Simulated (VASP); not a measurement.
# GaAs (Imm2) in VASP: a series of runs

Runs on GaAs. Level: PBE. Tasks: relaxation of the atoms.

All numbers are computed with VASP 6.6.1; they aren't measurements. Logs are shortened: lines on timing, memory, paths and dates and some standing lists are left out, and cuts for length are marked.

## Step 1: The cell of the first run

Symmetry: Imm2, No. 44, orthorhombic system. The conventional cell has a = 4.043 Å, b = 4.103 Å, c = 5.803 Å, α = 90.00°, β = 90.00°, γ = 90.00°. Ga (site symmetry mm2) has 4 As at 2.49 to 2.51 Å within 3.3 Å. As (site symmetry mm2) has 4 Ga at 2.49 to 2.51 Å within 3.3 Å.

## Step 2: Relaxation of the atoms, PBE (strained cell)

INCAR reads:

```
SYSTEM = GaAs
PREC = Accurate ; ENCUT = 450
EDIFF = 1E-7 ; ISMEAR = 0
SIGMA = 0.02 ; LREAL = .False.
LASPH = .True. ; NELM = 120
ALGO = Normal ; ISIF = 2
LWAVE = .False. ; LCHARG = .False.
GGA = PE ; IBRION = 2
NSW = 60 ; EDIFFG = -0.002
GGA_COMPAT = .False. ; NELMIN = 4
```

KPOINTS reads:

```
Automatic mesh
0
Gamma
  10 10 10
  0 0 0
```

POSCAR reads:

```
GaAs
1.0
   -0.0210785527      2.8801743912      2.9012529439
    2.8801743912     -0.0210785527      2.9012529439
    2.8590958385      2.8590958385      0.0000000000
Ga As
1 1
Direct
   -0.0009337989     -0.0009337989      0.0009337989
    0.2509337989      0.2509337989      0.2490662011
```

Potentials or basis: VASP PAW PBE potentials, release 64 (Ga_d, As).

On the command line:

```sh
cat potpaw_PBE.64/Ga_d/POTCAR potpaw_PBE.64/As/POTCAR > POTCAR
mpirun -np 1 vasp_std > vasp.out
```

OUTCAR:

```text
SYSTEM = GaAs
   PREC = Accurate
   ENCUT = 450
   EDIFF = 1E-7
   ISMEAR = 0
   LREAL = .False.
   LASPH = .True.
   NELM = 120
   ISIF = 2
   GGA = PE
   IBRION = 2
   NSW = 60
   EDIFFG = -0.002
   NELMIN = 4

 ion  position               nearest neighbor table
   1  0.999  0.999  0.001-   2 2.49   2 2.49   2 2.51   2 2.51
   2  0.251  0.251  0.249-   1 2.49   1 2.49   1 2.51   1 2.51

  LATTYP: Found a body centered orthorhombic cell.
 ALAT       =     4.0433721109
 B/A-ratio  =     1.0147449081
 C/A-ratio  =     1.4350660114

  Lattice vectors:

 A1 = (   0.0210785527,  -2.8801743912,  -2.9012529439)
 A2 = (  -0.0210785527,   2.8801743912,  -2.9012529439)
 A3 = (   2.8801743912,  -0.0210785527,   2.9012529439)

Analysis of symmetry for initial positions (statically):
=====================================================================
 Subroutine PRICEL returns:
 Original cell was already a primitive cell.

 Routine SETGRP: Setting up the symmetry group for a
 body centered orthorhombic supercell.

 Subroutine GETGRP returns: Found  4 space group operations
 (whereof  4 operations were pure point group operations)
 out of a pool of  8 trial point group operations.

The static configuration has the point symmetry C_2v.

Analysis of symmetry for dynamics (positions and initial velocities):
=====================================================================
 Subroutine PRICEL returns:
 Original cell was already a primitive cell.

 Routine SETGRP: Setting up the symmetry group for a
 body centered orthorhombic supercell.

 Subroutine GETGRP returns: Found  4 space group operations
 (whereof  4 operations were pure point group operations)
 out of a pool of  8 trial point group operations.

The dynamic configuration has the point symmetry C_2v.

 Subroutine INISYM returns: Found  4 space group operations
 (whereof  4 operations are pure point group operations),
 and found     1 'primitive' translations

----------------------------------------------------------------------------------------

                                     Primitive cell

  volume of cell :      48.1316

  direct lattice vectors                    reciprocal lattice vectors
    -0.021078553  2.880174391  2.901252944    -0.172339334  0.172339334  0.172339334
     2.880174391 -0.021078553  2.901252944     0.172339334 -0.172339334  0.172339334
     2.859095839  2.859095839  0.000000000     0.174880462  0.174880462 -0.172339334

  length of vectors
     4.088167985  4.088167985  4.043372111     0.298500483  0.298500483  0.301441865

  position of ions in fractional coordinates (direct lattice)
     0.999066201  0.999066201  0.000933799
     0.250933799  0.250933799  0.249066201

  ion indices of the primitive-cell ions
   primitive index   ion index
                 1           1
                 2           2

----------------------------------------------------------------------------------------

 KPOINTS: Automatic mesh

Automatic generation of k-mesh.
 Grid dimensions read from file:
 generate k-points for:   10   10   10

 Generating k-lattice:

  Cartesian coordinates                     Fractional coordinates (reciprocal lattice)
    -0.017233933  0.017233933  0.017233933     0.100000000 -0.000000000  0.000000000
     0.017233933 -0.017233933  0.017233933    -0.000000000  0.100000000  0.000000000
     0.017488046  0.017488046 -0.017233933    -0.000000000 -0.000000000  0.100000000

  Length of vectors
     0.029850048  0.029850048  0.030144186
[... 62 lines left out ...]
   POTIM  = 0.5000    time-step for ionic-motion
   TEBEG  =    0.0;   TEEND  =   0.0 temperature during run
   PSTRESS=    0.0 pullay stress
   NELECT =      18.0000    total number of electrons
   NUPDOWN=      -1.0000    fix difference up-down
   EMIN   =  10.00;   EMAX   =-10.00  energy-range for DOS
   EFERMI =   0.00;   METHOD = LEGACY
   ISMEAR =     0;   SIGMA  =   0.02  broadening in eV -4-tet -1-fermi 0-gaus
   EFERMI_NEDOS =   21; number of points for ismear=-14 and -15
   IALGO  =     38    algorithm
   IMIX   =      4    mixing-type and parameters
     AMIX     =   0.40;   BMIX     =  1.00
     AMIX_MAG =   1.60;   BMIX_MAG =  1.00
  volume/ion in A,a.u.               =      24.07       162.40
  Fermi-wavevector in a.u.,A,eV,Ry     =   1.179476  2.228886 18.927924  1.391163
  Thomas-Fermi vector in A             =   2.315786
   LORBIT       =      0    0 simple, 1 ext, 2 COOP (PROOUT), +10 PAW based schemes
   GGA     = PE    functional components
   LHFCALC =     F    Hartree Fock is set to
   AEXX    =    0.0000 exact exchange contribution
   IVDW    =     0    specifies the selected vdW correction
   LEPSILON=     F    determine dielectric tensor
   LRPA    =     F    only Hartree local field effects (RPA)
 conjugate gradient relaxation of ions
 non-spin polarized calculation
 Gauss-broadening in eV      SIGMA  =   0.02
  energy-cutoff  :      450.00
  volume of cell :       48.13
 maximum number of plane-waves:      1054
   NGX = 15   NGY = 15   NGZ = 13

--------------------------------------- Ionic step        1  -------------------------------------------

 number of electron      18.0000017 magnetization

 Free energy of the ion-electron system (eV)
  ---------------------------------------------------
  ext. energy  EPLUGINS =         0.00000000
  ---------------------------------------------------
  free energy    TOTEN  =        -8.27142285 eV

  energy without entropy =       -8.27140038  energy(sigma->0) =       -8.27141161

------------------------ aborting loop because EDIFF is reached ----------------------------------------

  FORCE on cell =-STRESS in cart. coord.  units (eV):
  Direction    XX          YY          ZZ          XY          YZ          ZX
  --------------------------------------------------------------------------------------
  -------------------------------------------------------------------------------------
  Total       -0.1915064     -0.1915064     -0.3193816      0.2160102      0.0000000      0.0000000
  in kB       -6.3747608     -6.3747608    -10.6314037      7.1904318      0.0000000      0.0000000
  external PRESSURE =      -7.7936417 kB  Pullay stress =       0.0000000 kB

 VOLUME and BASIS-vectors are now :
 -----------------------------------------------------------------------------
  energy-cutoff  :      450.00
  volume of cell :       48.13
      direct lattice vectors                 reciprocal lattice vectors
    -0.021078553  2.880174391  2.901252944    -0.172339334  0.172339334  0.172339334
     2.880174391 -0.021078553  2.901252944     0.172339334 -0.172339334  0.172339334
     2.859095839  2.859095839  0.000000000     0.174880462  0.174880462 -0.172339334

 POSITION                                       TOTAL-FORCE (eV/Angst)
 -----------------------------------------------------------------------------------
      2.85910      2.85910      5.79709         0.000000      0.000000      0.002054
      1.42955      1.42955      1.45604        -0.000000     -0.000000     -0.002054
 -----------------------------------------------------------------------------------
    total drift:                                0.000001      0.000001      0.000148

  FREE ENERGIE OF THE ION-ELECTRON SYSTEM (eV)
  ---------------------------------------------------
  free  energy   TOTEN  =        -8.2714228477 eV

  energy  without entropy=       -8.2714003812  energy(sigma->0) =       -8.27141161

--------------------------------------- Ionic step        2  -------------------------------------------

 number of electron      18.0000017 magnetization

 Free energy of the ion-electron system (eV)
  ---------------------------------------------------
  ext. energy  EPLUGINS =         0.00000000
  ---------------------------------------------------
  free energy    TOTEN  =        -8.27142314 eV

  energy without entropy =       -8.27140063  energy(sigma->0) =       -8.27141188

 E-fermi :   3.4198     XC(G=0):  -9.3063

 val. band max:        3.4187222800   @ k =   0.0000   0.0000   0.0000
 cond. band min:       3.4207779879   @ k =   0.0000   0.0000   0.0000
 fundamental gap:      0.0020557079
 Fermi energy:         3.4197501335

 k-point     1 :       0.0000    0.0000    0.0000
  band No.  band energies     occupation
      1     -11.3489      2.00000
      2     -11.3472      2.00000
      3     -11.3469      2.00000
      4     -11.2835      2.00000
      5     -11.2822      2.00000
      6      -8.9326      2.00000
      7       3.3165      2.00000
      8       3.3212      2.00000
      9       3.4187      1.05794
     10       3.4208      0.94206
     11       6.9872      0.00000
     12       7.0861      0.00000
     13       7.1371      0.00000
[... 354 lines left out ...]
  band No.  band energies     occupation
      1     -11.4199      2.00000
      2     -11.3181      2.00000
      3     -11.3176      2.00000
      4     -11.2953      2.00000
      5     -11.2760      2.00000
      6      -7.3774      2.00000
      7      -2.1745      2.00000
      8       0.9474      2.00000
      9       1.3962      2.00000
     10       5.3314      0.00000
     11       6.1319      0.00000
     12      10.3675      0.00000
     13      11.0145      0.00000

 [... further k-points ...]

------------------------ aborting loop because EDIFF is reached ----------------------------------------

  FORCE on cell =-STRESS in cart. coord.  units (eV):
  Direction    XX          YY          ZZ          XY          YZ          ZX
  --------------------------------------------------------------------------------------
  -------------------------------------------------------------------------------------
  Total       -0.1915000     -0.1915000     -0.3194185      0.2170511      0.0000000      0.0000000
  in kB       -6.3745496     -6.3745496    -10.6326325      7.2250788      0.0000000      0.0000000
  external PRESSURE =      -7.7939106 kB  Pullay stress =       0.0000000 kB

 VOLUME and BASIS-vectors are now :
 -----------------------------------------------------------------------------
  energy-cutoff  :      450.00
  volume of cell :       48.13
      direct lattice vectors                 reciprocal lattice vectors
    -0.021078553  2.880174391  2.901252944    -0.172339334  0.172339334  0.172339334
     2.880174391 -0.021078553  2.901252944     0.172339334 -0.172339334  0.172339334
     2.859095839  2.859095839  0.000000000     0.174880462  0.174880462 -0.172339334

 POSITION                                       TOTAL-FORCE (eV/Angst)
 -----------------------------------------------------------------------------------
      2.85910      2.85910      5.79719         0.000000      0.000000      0.000419
      1.42955      1.42955      1.45595        -0.000000     -0.000000     -0.000419
 -----------------------------------------------------------------------------------
    total drift:                                0.000001      0.000001      0.000009

  FREE ENERGIE OF THE ION-ELECTRON SYSTEM (eV)
  ---------------------------------------------------
  free  energy   TOTEN  =        -8.2714231374 eV

  energy  without entropy=       -8.2714006294  energy(sigma->0) =       -8.27141188

 reached required accuracy - stopping structural energy minimisation
```

Run time: 2.4 min. Hardware: 1 thread of Intel Xeon 8259CL, shared host; peak memory 0.24 GiB.

What came out:

```yaml
Free_energy: -8.2714 eV
Energy_gained_by_relaxing: 0.0 meV/atom
Ionic_steps: 2
Pressure_after_relaxing: -0.8 GPa
Band_gap_on_the_k_mesh: zero (filled and empty bands touch)
```

Stress tensor (GPa, compression positive):
```
-0.64  0.72  0.00
 0.72 -0.64  0.00
 0.00  0.00 -1.06
```

Final structure:
```yaml
crystal:
  lattice:
    - [-0.02108, 2.88017, 2.90125]
    - [2.88017, -0.02108, 2.90125]
    - [2.85910, 2.85910, 0.00000]
  atoms:
    - { symbol: Ga, position: [0.99908, 0.99908, 0.00092] }
    - { symbol: As, position: [0.25092, 0.25092, 0.24908] }
```

Levels at points of the mesh, in eV from the Fermi level:
| k point | band 5 | band 6 | band 7 | band 8 | band 9 | band 10 | band 11 | band 12 | band 13 |
| --- | --- | --- | --- | --- | --- | --- | --- | --- | --- |
| (0.00, 0.00, 0.00) | -14.70 | -12.35 | -0.10 | -0.10 | 0.00 | 0.00 | 3.57 | 3.67 | 3.72 |
| (0.50, 0.00, 0.00) | -14.70 | -10.80 | -6.38 | -1.13 | -1.03 | 0.83 | 4.54 | 4.62 | 7.65 |
| (0.50, 0.50, 0.00) | -14.69 | -10.13 | -6.62 | -2.57 | -2.42 | 1.48 | 1.73 | 9.57 | 9.64 |
| (0.00, 0.00, 0.50) | -14.70 | -10.75 | -6.36 | -1.15 | -1.13 | 0.70 | 4.51 | 4.52 | 7.58 |
| (0.50, 0.00, 0.50) | -14.69 | -10.11 | -6.58 | -2.54 | -2.54 | 1.50 | 1.59 | 9.58 | 9.60 |

Caveat: the cell differs from its parent crystal (strained cell); semilocal functionals underestimate gaps, and a narrow one can read as zero.

## Step 3: Relaxation of the atoms, PBE (strained cell)

INCAR reads:

```
SYSTEM = GaAs
  PREC = Accurate
  ENCUT = 450
  EDIFF = 1E-7
  ISMEAR = 0
  SIGMA = 0.02
  LREAL = .FALSE.
  LASPH = .TRUE.
  NELM = 120
  ALGO = Normal
  ISIF = 2
  LWAVE = .FALSE.
  LCHARG = .FALSE.
  GGA = PE
  IBRION = 2
  NSW = 60
  EDIFFG = -0.002
  GGA_COMPAT = .FALSE.
  NELMIN = 4
```

KPOINTS reads:

```
Automatic mesh
0
G
  10 10 10
  0 0 0
```

POSCAR reads:

```
GaAs
1.0
   -0.0229802213      2.8782727226      2.9012529439
    2.8782727226     -0.0229802213      2.9012529439
    2.8552925013      2.8552925013      0.0000000000
Ga As
1 1
Direct
    0.0000000000      0.0000000000      0.0000000000
    0.2500000000      0.2500000000      0.2500000000
```

Potentials or basis: VASP PAW PBE potentials, release 64 (Ga_d, As).

On the command line:

```sh
cat potpaw_PBE.64/Ga_d/POTCAR potpaw_PBE.64/As/POTCAR > POTCAR
mpirun -np 1 vasp_std > vasp.out
```

Run time: 91 s. Hardware: 1 thread of Intel Xeon 8259CL, shared host; peak memory 0.23 GiB.

The run converged. Its results:

```
Free energy               : -8.2713 eV
Energy gained by relaxing : 0.3 meV/atom
Ionic steps               : 3
Pressure after relaxing   : -0.7 GPa
Band gap on the k mesh    : zero (filled and empty bands touch)
```

Stress tensor (GPa, compression positive):
```
-0.55  0.80  0.00
 0.80 -0.55  0.00
 0.00  0.00 -1.02
```

Step by step:
```csv
step,energy change (eV),largest force (eV/Å),pressure (GPa)
1,0.0000,0.0924,-0.71
2,-0.0005,0.0207,-0.71
3,-0.0005,0.0001,-0.71
```

Final structure:
```
CELL_PARAMETERS angstrom
-0.02298 2.87827 2.90125
2.87827 -0.02298 2.90125
2.85529 2.85529 0.00000
ATOMIC_POSITIONS crystal
Ga 0.99901 0.99901 0.00099
As 0.25099 0.25099 0.24901
```

Levels at points of the mesh, in eV from the Fermi level:
| k point | band 6 | band 7 | band 8 | band 9 | band 10 | band 11 | band 12 | band 13 |
| --- | --- | --- | --- | --- | --- | --- | --- | --- |
| (0.00, 0.00, 0.00) | -12.37 | -0.11 | -0.11 | 0.00 | 0.00 | 3.55 | 3.66 | 3.72 |
| (0.50, 0.00, 0.00) | -10.82 | -6.40 | -1.14 | -1.03 | 0.83 | 4.53 | 4.62 | 7.65 |
| (0.50, 0.50, 0.00) | -10.15 | -6.64 | -2.59 | -2.42 | 1.46 | 1.73 | 9.57 | 9.64 |
| (0.00, 0.00, 0.50) | -10.76 | -6.37 | -1.17 | -1.15 | 0.69 | 4.50 | 4.51 | 7.57 |
| (0.50, 0.00, 0.50) | -10.12 | -6.59 | -2.56 | -2.55 | 1.49 | 1.58 | 9.58 | 9.60 |

Caveat: the cell differs from its parent crystal (strained cell); semilocal functionals underestimate gaps, and a narrow one can read as zero.
